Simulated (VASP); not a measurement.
Given:

```xyz
8
Lattice="4.7982 0.0000 0.0000 0.0000 4.7982 0.0000 0.0000 0.0000 4.7982" Properties=species:S:1:pos:R:3 pbc="T T T"
Cr     0.6617     0.6617     0.6617
Cr     1.7374     4.1365     3.0608
Cr     3.0608     1.7374     4.1365
Cr     4.1365     3.0608     1.7374
Ge     4.0356     4.0356     4.0356
Ge     3.1617     0.7626     1.6365
Ge     1.6365     3.1617     0.7626
Ge     0.7626     1.6365     3.1617
```

The numbers are results of r2SCAN meta-GGA, VASP's PBE PAW potentials (set 64) (plane waves; VASP), not measurements. Settings: 400 eV cut-off, 7×7×7 Γ-centred mesh, tetrahedra with Blöchl corrections, potentials Cr_pv Ge_d.

The run has a ferromagnetic start (all Cr moments parallel); whether another magnetic order or a non-magnetic state lies lower isn't tested here.

Q: Estimate the cell moment, energy per atom (σ→0), band gap (over mesh and band path) with the smallest direct gap where there is one.

A: 
- band gap (over mesh and band path) = none (metal, semimetal or under 0.01 eV)
- cell moment = 7.75 μB
- energy per atom (σ→0) = -14.370 eV/atom

Q: Give the moment on each site (PAW-sphere projection).

A: 
```
site  moment (μB)
----  -----------
Cr1          2.04
Cr2          2.04
Cr3          2.04
Cr4          2.04
Ge5         -0.14
Ge6         -0.14
Ge7         -0.14
Ge8         -0.14
```

The structure comes from a computed database's CrGe entry (P2_13); how it stands against other phases isn't given here. It was relaxed first.
